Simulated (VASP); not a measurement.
Calculation: PBEsol GGA, VASP's PBE PAW potentials (set 64) (plane waves; VASP).

VASP ran on this input.

File KPOINTS_OPT:
```
k-points along high-symmetry lines
16
Line-mode
Reciprocal
  0.000000   0.000000   0.000000 ! GAMMA
  0.500000   0.000000   0.500000 ! X

  0.500000   0.000000   0.500000 ! X
  0.625000   0.250000   0.625000 ! U

  0.375000   0.375000   0.750000 ! K
  0.000000   0.000000   0.000000 ! GAMMA

  0.000000   0.000000   0.000000 ! GAMMA
  0.500000   0.500000   0.500000 ! L

  0.500000   0.500000   0.500000 ! L
  0.500000   0.250000   0.750000 ! W

  0.500000   0.250000   0.750000 ! W
  0.500000   0.000000   0.500000 ! X
```

### POSCAR
```
PbSe
1
    0.0000000000     2.9876775745     2.9876775745
    2.9876775745     0.0000000000     2.9876775745
    2.9876775745     2.9876775745     0.0000000000
Pb Se
1 1
Direct
  0.0000000000   0.0000000000   0.0000000000
  0.5000000000   0.5000000000   0.5000000000
```

**KPOINTS**
```
K-points
0
gamma
  8 8 8
0 0 0
```

**INCAR**
```
SYSTEM = PbSe
PREC = Accurate
ENCUT = 400
EDIFF = 1E-7
NELM = 100
ALGO = Normal
LREAL = .FALSE.
LASPH = .TRUE.
ISMEAR = 0
SIGMA = 0.05
GGA = PS
LMAXMIX = 4
LWAVE = .TRUE.
LCHARG = .FALSE.
LORBIT = 11
ISIF = 2
```

POTCAR, in this order: Pb_d Se (PBE.64 set). Program: vasp_std.

The resulting files:

### OUTCAR
```
 ion  position               nearest neighbor table
   1  0.000  0.000  0.000-   2 2.99   2 2.99   2 2.99   2 2.99   2 2.99   2 2.99
   2  0.500  0.500  0.500-   1 2.99   1 2.99   1 2.99   1 2.99   1 2.99   1 2.99
  LATTYP: Found a face centered cubic cell.
 ALAT       =     5.9753551490
 Subroutine PRICEL returns:
 Original cell was already a primitive cell.
 Subroutine GETGRP returns: Found 48 space group operations
The static configuration has the point symmetry O_h .
The dynamic configuration has the point symmetry O_h .
 Subroutine INISYM returns: Found 48 space group operations
 Subroutine IBZKPT returns following result:
 Found     29 irreducible k-points:

 Following reciprocal coordinates:
            Coordinates               Weight
  0.000000  0.000000  0.000000      1.000000
  0.125000  0.000000  0.000000      8.000000
  0.250000  0.000000  0.000000      8.000000
  0.375000  0.000000  0.000000      8.000000
  0.500000  0.000000  0.000000      4.000000
  0.125000  0.125000  0.000000      6.000000
  0.250000  0.125000  0.000000     24.000000
  0.375000  0.125000  0.000000     24.000000
  0.500000  0.125000  0.000000     24.000000
...
```

**OSZICAR**
```
       N       E                     dE             d eps       ncg     rms          rms(c)
DAV:   1     0.145802324306E+03    0.14580E+03   -0.84605E+03   812   0.122E+03
DAV:   2     0.935495146093E+00   -0.14487E+03   -0.14193E+03   902   0.329E+02
DAV:   3    -0.889407679128E+01   -0.98296E+01   -0.97723E+01  1064   0.929E+01
DAV:   4    -0.909623729395E+01   -0.20216E+00   -0.20197E+00   922   0.162E+01
DAV:   5    -0.910348603618E+01   -0.72487E-02   -0.72487E-02  1070   0.285E+00    0.288E+00
DAV:   6    -0.888439579188E+01    0.21909E+00   -0.55153E-01  1210   0.685E+00    0.174E+00
DAV:   7    -0.887679879167E+01    0.75970E-02   -0.96697E-02   962   0.197E+00    0.865E-01
DAV:   8    -0.887713318581E+01   -0.33439E-03   -0.88365E-03   992   0.126E+00    0.821E-02
DAV:   9    -0.887692505844E+01    0.20813E-03   -0.14954E-03  1212   0.462E-01    0.431E-02
DAV:  10    -0.887694485291E+01   -0.19794E-04   -0.11035E-04   884   0.813E-02    0.157E-02
DAV:  11    -0.887694262106E+01    0.22319E-05   -0.28268E-05  1166   0.656E-02    0.576E-03
DAV:  12    -0.887694260895E+01    0.12112E-07   -0.25857E-06  1046   0.190E-02    0.180E-03
DAV:  13    -0.887694256464E+01    0.44306E-07   -0.10075E-07   490   0.491E-03
   1 F= -.88769426E+01 E0= -.88767953E+01  d E =-.294625E-03
       N       E                     dE             ncg
       N       E                     dE             ncg
       N       E                     dE             ncg
       N       E                     dE             ncg
```

**OUTCAR**
```
------------------------ aborting loop because EDIFF is reached ----------------------------------------
  FORCE on cell =-STRESS in cart. coord.  units (eV):
  Direction    XX          YY          ZZ          XY          YZ          ZX
  --------------------------------------------------------------------------------------
  Total        1.2481574      1.2481574      1.2481574      0.0000000      0.0000000     -0.0000000
  in kB       37.4928758     37.4928758     37.4928758      0.0000000      0.0000000     -0.0000000
  external PRESSURE =      37.4928758 kB  Pullay stress =       0.0000000 kB
  volume of cell :       53.34
      direct lattice vectors                 reciprocal lattice vectors
     0.000000000  2.987677575  2.987677575    -0.167354069  0.167354069  0.167354069
     2.987677575  0.000000000  2.987677575     0.167354069 -0.167354069  0.167354069
     2.987677575  2.987677575  0.000000000     0.167354069  0.167354069 -0.167354069
  FREE ENERGIE OF THE ION-ELECTRON SYSTEM (eV)
  ---------------------------------------------------
  free  energy   TOTEN  =        -8.8769425646 eV

  energy  without entropy=       -8.8766479400  energy(sigma->0) =       -8.87679525

 total charge

# of ion       s       p       d       tot
------------------------------------------
    1        1.459   0.589   9.845  11.892
    2        1.474   2.332   0.024   3.830
--------------------------------------------------
tot          2.932   2.921   9.868  15.722
```
(Selected blocks of OUTCAR.)

**OUTCAR**
```
 val. band max:        5.8501040941   @ k =   0.5000   0.0000   0.0000

 cond. band min:       5.9135728402   @ k =   0.5000   0.0000   0.0000


 Fermi energy:         5.8818384673

 k-point     1 :       0.0000    0.0000    0.0000
  band No.  band energies     occupation
      1     -11.0517      2.00000
      2     -11.0517      2.00000
      3     -11.0488      2.00000
      4     -11.0488      2.00000
      5     -11.0488      2.00000
      6      -8.4192      2.00000
      7      -0.3722      2.00000
      8       3.6236      2.00000
      9       3.6236      2.00000
     10       3.6236      2.00000
     11      10.6727      0.00000
     12      10.6727      0.00000
     13      10.6727      0.00000
     14      12.1240      0.00000

 k-point     2 :       0.1250    0.0000    0.0000
  band No.  band energies     occupation
      1     -11.0564      2.00000
      2     -11.0564      2.00000
      3     -11.0483      2.00000
      4     -11.0427      2.00000
      5     -11.0427      2.00000
      6      -8.2841      2.00000
      7      -0.8837      2.00000
      8       3.6706      2.00000
      9       3.6706      2.00000
     10       3.9942      2.00000
     11       9.4774      0.00000
     12       9.8925      0.00000
     13       9.8925      0.00000
     14      11.9267      0.00000

 k-point     3 :       0.2500    0.0000    0.0000
  band No.  band energies     occupation
      1     -11.0688      2.00000
      2     -11.0688      2.00000
      3     -11.0474      2.00000
      4     -11.0268      2.00000
      5     -11.0268      2.00000
      6      -7.9086      2.00000
      7      -1.9545      2.00000
      8       3.8080      2.00000
      9       3.8080      2.00000
     10       4.6698      2.00000
     11       7.9045      0.00000
     12       8.6519      0.00000
     13       8.6519      0.00000
     14      12.1370      0.00000

 k-point     4 :       0.3750    0.0000    0.0000
  band No.  band energies     occupation
...
```

Unless said otherwise, spin-orbit coupling is left out, though it shifts the bands of the heavy elements here.

The compound is PbSe in the rock salt structure. This cell is one point of a volume scan, at 0.94 of the reference volume.
